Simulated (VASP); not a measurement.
# Re3Tc (Pm-3m) in VASP: relaxation of cell and atoms with r2SCAN

Aim: the relaxation of cell and atoms of Re3Tc with r2SCAN.

Program: VASP 6.6.1. These are calculated values, not measurements. Logs are shortened: lines on timing, memory, paths and dates and some standing lists are left out, and cuts for length are marked.

**1. The cell of the first run**

It takes space group Pm-3m (No. 221, cubic). The conventional cell has a = 3.885 Å, b = 3.885 Å, c = 3.885 Å, α = 90.00°, β = 90.00°, γ = 90.00°. Within 3.6 Å of Tc (site symmetry m-3m) lie 12 Re at 2.75 Å. Re (site symmetry 4/mmm) has 4 Tc at 2.75 Å and 8 Re at 2.75 Å within 3.6 Å.

**2. Relaxation of cell and atoms, r2SCAN**

POSCAR

```
Re3Tc
1.0
    3.8845689819      0.0000000000      0.0000000000
    0.0000000000      3.8845689819      0.0000000000
    0.0000000000      0.0000000000      3.8845689819
Tc Re
1 3
Direct
    0.0000000000      0.0000000000      0.0000000000
    0.0000000000      0.5000000000      0.5000000000
    0.5000000000      0.0000000000      0.5000000000
    0.5000000000      0.5000000000      0.0000000000
```

INCAR.step1

```
ALGO     = Normal         # electronic algorithm
EDIFF    = 1E-4           # SCF threshold, eV
ENCUT    = 600            # plane-wave cutoff, eV
GGA      = PE             # functional
ISMEAR   = 0              # smearing method
LASPH    = T              # aspherical terms in the spheres
LCHARG   = F              # write CHGCAR
LREAL    = F              # projectors in reciprocal space
LWAVE    = T              # write WAVECAR
NELM     = 100            # most SCF steps
PREC     = Accurate       # precision mode
SIGMA    = 0.05           # smearing width, eV
```

INCAR.step2

```
ALGO     = Normal         # electronic algorithm
EDIFF    = 1E-6           # SCF threshold, eV
EDIFFG   = -0.01          # ionic threshold
ENCUT    = 600            # plane-wave cutoff, eV
IBRION   = 2              # ionic algorithm
ISIF     = 3              # what is computed and relaxed
ISMEAR   = 0              # smearing method
ISTART   = 1            
LASPH    = T              # aspherical terms in the spheres
LCHARG   = F              # write CHGCAR
LMIXTAU  = T            
LREAL    = F              # projectors in reciprocal space
LWAVE    = F              # write WAVECAR
METAGGA  = R2SCAN         # meta-GGA
NELM     = 100            # most SCF steps
NSW      = 80             # ionic steps
PREC     = Accurate       # precision mode
SIGMA    = 0.05           # smearing width, eV
```

KPOINTS

```
k-points
0
Gamma
  5 5 5
```

Potentials or basis: VASP PAW PBE potentials, release 64 (Tc_pv, Re).

The run is started by

```bash
> cat potpaw_PBE.64/Tc_pv/POTCAR potpaw_PBE.64/Re/POTCAR > POTCAR
> cp INCAR.step1 INCAR
> mpirun -np 1 vasp_std > vasp.out
> cp INCAR.step2 INCAR
> mpirun -np 1 vasp_std > vasp.out
```

OUTCAR:

```text
EDIFF = 1E-6
   EDIFFG = -0.01
   ENCUT = 600
   IBRION = 2
   ISIF = 3
   ISMEAR = 0
   ISTART = 1
   LASPH = T
   LREAL = F
   METAGGA = R2SCAN
   NELM = 100
   NSW = 80
   PREC = Accurate

 ion  position               nearest neighbor table
   1  0.000  0.000  0.000-   2 2.75   3 2.75   4 2.75   2 2.75   3 2.75   2 2.75   4 2.75   2 2.75
                             3 2.75   4 2.75   3 2.75   4 2.75
   2  0.000  0.500  0.500-   1 2.75   3 2.75   4 2.75   1 2.75   4 2.75   1 2.75   3 2.75   1 2.75
                             3 2.75   4 2.75   4 2.75   3 2.75
   3  0.500  0.000  0.500-   1 2.75   2 2.75   4 2.75   1 2.75   4 2.75   2 2.75   4 2.75   4 2.75
                             1 2.75   2 2.75   1 2.75   2 2.75
   4  0.500  0.500  0.000-   1 2.75   2 2.75   3 2.75   2 2.75   3 2.75   1 2.75   3 2.75   3 2.75
                             1 2.75   2 2.75   2 2.75   1 2.75

  LATTYP: Found a simple cubic cell.
 ALAT       =     3.8845689819

  Lattice vectors:

 A1 = (   3.8845689819,   0.0000000000,   0.0000000000)
 A2 = (   0.0000000000,   3.8845689819,   0.0000000000)
 A3 = (   0.0000000000,   0.0000000000,   3.8845689819)

Analysis of symmetry for initial positions (statically):
=====================================================================
 Subroutine PRICEL returns:
 Original cell was already a primitive cell.

 Routine SETGRP: Setting up the symmetry group for a
 simple cubic supercell.

 Subroutine GETGRP returns: Found 48 space group operations
 (whereof 48 operations were pure point group operations)
 out of a pool of 48 trial point group operations.

The static configuration has the point symmetry O_h .

Analysis of symmetry for dynamics (positions and initial velocities):
=====================================================================
 Subroutine PRICEL returns:
 Original cell was already a primitive cell.

 Routine SETGRP: Setting up the symmetry group for a
 simple cubic supercell.

 Subroutine GETGRP returns: Found 48 space group operations
 (whereof 48 operations were pure point group operations)
 out of a pool of 48 trial point group operations.

The dynamic configuration has the point symmetry O_h .

 Subroutine INISYM returns: Found 48 space group operations
 (whereof 48 operations are pure point group operations),
 and found     1 'primitive' translations

----------------------------------------------------------------------------------------

                                     Primitive cell

  volume of cell :      58.6177

  direct lattice vectors                    reciprocal lattice vectors
     3.884568982  0.000000000  0.000000000     0.257428818  0.000000000  0.000000000
     0.000000000  3.884568982  0.000000000     0.000000000  0.257428818  0.000000000
     0.000000000  0.000000000  3.884568982     0.000000000  0.000000000  0.257428818

  length of vectors
     3.884568982  3.884568982  3.884568982     0.257428818  0.257428818  0.257428818

  position of ions in fractional coordinates (direct lattice)
     0.000000000  0.000000000  0.000000000
     0.000000000  0.500000000  0.500000000
     0.500000000  0.000000000  0.500000000
     0.500000000  0.500000000  0.000000000

  ion indices of the primitive-cell ions
   primitive index   ion index
                 1           1
                 2           2
                 3           3
                 4           4

----------------------------------------------------------------------------------------

 KPOINTS: k-points

Automatic generation of k-mesh.
 Grid dimensions read from file:
 generate k-points for:    5    5    5

 Generating k-lattice:

  Cartesian coordinates                     Fractional coordinates (reciprocal lattice)
     0.051485764  0.000000000  0.000000000     0.200000000  0.000000000  0.000000000
     0.000000000  0.051485764  0.000000000     0.000000000  0.200000000  0.000000000
     0.000000000  0.000000000  0.051485764     0.000000000  0.000000000  0.200000000

  Length of vectors
     0.051485764  0.051485764  0.051485764

  Shift w.r.t. Gamma in fractional coordinates (k-lattice)
     0.000000000  0.000000000  0.000000000

 Subroutine IBZKPT returns following result:
 ===========================================

 Found     10 irreducible k-points:

 Following reciprocal coordinates:
            Coordinates               Weight
  0.000000  0.000000  0.000000      1.000000
  0.200000  0.000000  0.000000      6.000000
  0.400000  0.000000  0.000000      6.000000
  0.200000  0.200000  0.000000     12.000000
  0.400000  0.200000  0.000000     24.000000
  0.400000  0.400000  0.000000     12.000000
  0.200000  0.200000  0.200000      8.000000
  0.400000  0.200000  0.200000     24.000000
  0.400000  0.400000  0.200000     24.000000
  0.400000  0.400000  0.400000      8.000000
   k-points           NKPTS =     10   k-points in BZ     NKDIM =     10   number of bands    NBANDS=     21
   number of dos      NEDOS =    301   number of ions     NIONS =      4
   total plane-waves  NPLWV =  32768
   dimension x,y,z NGX =    32 NGY =   32 NGZ =   32
   dimension x,y,z NGXF=    64 NGYF=   64 NGZF=   64
   ions per type =               1   3
   NGX,Y,Z   is equivalent  to a cutoff of  13.69, 13.69, 13.69 a.u.
   NGXF,Y,Z  is equivalent  to a cutoff of  27.39, 27.39, 27.39 a.u.
 SYSTEM =  unknown system
   PREC   = accura    normal or accurate (medium, high low for compatibility)
   ISTART =      1    job   : 0-new  1-cont  2-samecut
   ICHARG =      0    charge: 1-file 2-atom 10-const
   ISPIN  =      1    spin polarized calculation?
   LNONCOLLINEAR =      F non collinear calculations
   LSORBIT =      F    spin-orbit coupling
   LASPH  =      T    aspherical Exc in radial PAW
   ENCUT  =  600.0 eV  44.10 Ry    6.64 a.u.   7.76  7.76  7.76*2*pi/ulx,y,z
   NELM   =    100;   NELMIN=  2; NELMDL=  0     # of ELM steps
   EDIFF  = 0.1E-05   stopping-criterion for ELM
   LREAL  =      F    real-space projection
   EDIFFG = -.1E-01   stopping-criterion for IOM
   NSW    =     80    number of steps for IOM
   IBRION =      2    ionic relax: 0-MD 1-quasi-New 2-CG
   NFREE  =      1    steps in history (QN), initial steepest desc. (CG)
   ISIF   =      3    stress and relaxation
   ISYM   =      2    0-nonsym 1-usesym 2-fastsym
   POTIM  = 0.5000    time-step for ionic-motion
   TEBEG  =    0.0;   TEEND  =   0.0 temperature during run
   PSTRESS=    0.0 pullay stress
   NELECT =      34.0000    total number of electrons
   NUPDOWN=      -1.0000    fix difference up-down
   EMIN   =  10.00;   EMAX   =-10.00  energy-range for DOS
   EFERMI =   0.00;   METHOD = LEGACY
   ISMEAR =     0;   SIGMA  =   0.05  broadening in eV -4-tet -1-fermi 0-gaus
   EFERMI_NEDOS =   21; number of points for ismear=-14 and -15
   IALGO  =     38    algorithm
   IMIX   =      4    mixing-type and parameters
     AMIX     =   0.40;   BMIX     =  1.00
     AMIX_MAG =   1.60;   BMIX_MAG =  1.00
  volume/ion in A,a.u.               =      14.65        98.89
  Fermi-wavevector in a.u.,A,eV,Ry     =   1.365290  2.580024 25.361495  1.864017
  Thomas-Fermi vector in A             =   2.491531
   LORBIT       =      0    0 simple, 1 ext, 2 COOP (PROOUT), +10 PAW based schemes
   METAGGA = R2SCAN    functional components
   LHFCALC =     F    Hartree Fock is set to
   AEXX    =    0.0000 exact exchange contribution
   IVDW    =     0    specifies the selected vdW correction
   LEPSILON=     F    determine dielectric tensor
   LRPA    =     F    only Hartree local field effects (RPA)
 conjugate gradient relaxation of ions
 non-spin polarized calculation
 Gauss-broadening in eV      SIGMA  =   0.05
  energy-cutoff  :      600.00
  volume of cell :       58.62
 maximum number of plane-waves:      1961
 NGX is ok and might be reduce to    32
   NGX = 15   NGY = 15   NGZ = 15

--------------------------------------- Ionic step        1  -------------------------------------------

 number of electron      34.0000000 magnetization

 Free energy of the ion-electron system (eV)
  ---------------------------------------------------
  ext. energy  EPLUGINS =         0.00000000
  ---------------------------------------------------
  free energy    TOTEN  =      -183.09295341 eV

  energy without entropy =     -183.08627013  energy(sigma->0) =     -183.08961177

------------------------ aborting loop because EDIFF is reached ----------------------------------------

  FORCE on cell =-STRESS in cart. coord.  units (eV):
  Direction    XX          YY          ZZ          XY          YZ          ZX
  --------------------------------------------------------------------------------------
  -------------------------------------------------------------------------------------
  Total        0.1175502      0.1175502      0.1175502     -0.0000000     -0.0000000      0.0000000
  in kB        3.2129608      3.2129608      3.2129608     -0.0000000     -0.0000000      0.0000000
  external PRESSURE =       3.2129608 kB  Pullay stress =       0.0000000 kB
[... 61 lines left out ...]
  energy  without entropy=     -183.0854784105  energy(sigma->0) =     -183.08882225

--------------------------------------- Ionic step        3  -------------------------------------------

 number of electron      34.0000000 magnetization

 Free energy of the ion-electron system (eV)
  ---------------------------------------------------
  ext. energy  EPLUGINS =         0.00000000
  ---------------------------------------------------
  free energy    TOTEN  =      -183.09299718 eV

  energy without entropy =     -183.08631339  energy(sigma->0) =     -183.08965528

 E-fermi :   9.1423     XC(G=0): -15.0064

 val. band max:        9.0519165454   @ k =   0.4000   0.4000   0.0000
 cond. band min:       9.1703812661   @ k =   0.4000   0.2000   0.0000
 fundamental gap:      0.1184647207
 Fermi energy:         9.1423367873

 k-point     1 :       0.0000    0.0000    0.0000
  band No.  band energies     occupation
      1     -31.0933      2.00000
      2     -31.0933      2.00000
      3     -31.0933      2.00000
      4      -0.9491      2.00000
      5       2.2396      2.00000
      6       2.2629      2.00000
[... 260 lines left out ...]
  FREE ENERGIE OF THE ION-ELECTRON SYSTEM (eV)
  ---------------------------------------------------
  free  energy   TOTEN  =      -183.0929971753 eV

  energy  without entropy=     -183.0863133863  energy(sigma->0) =     -183.08965528

 reached required accuracy - stopping structural energy minimisation
```

Wall time 4.9 min (1 thread of AMD EPYC 9755, shared host); peak memory 0.17 GiB.

What came out:

* Free energy: -183.0930 eV
* Relaxed volume: 14.67 Å³/atom
* Relaxed cell: a = 3.886 Å, b = 3.886 Å, c = 3.886 Å, α = 90.00°, β = 90.00°, γ = 90.00°
* Space group after relaxing (to 0.1 Å): Pm-3m (No. 221)
* Energy gained by relaxing: 0.0 meV/atom
* Ionic steps: 3
* Pressure after relaxing: 0.0 GPa
* Band gap on the k mesh: zero (bands 17 and 18 overlap by 3.97 eV)

Final structure:
```xyz
4
Lattice="3.8856 0.0000 0.0000 0.0000 3.8856 0.0000 0.0000 0.0000 3.8856" Properties=species:S:1:pos:R:3 pbc="T T T"
Tc    0.0000    0.0000    0.0000
Re    0.0000    1.9428    1.9428
Re    1.9428    0.0000    1.9428
Re    1.9428    1.9428    0.0000
```

Caveat: the PAW data sets were made with another functional, which shifts forces and pressure a little; spin-orbit coupling is left out, which moves the levels of the heavy elements.

The gap in the log of VASP goes by the Fermi energy; the results here count the filled bands.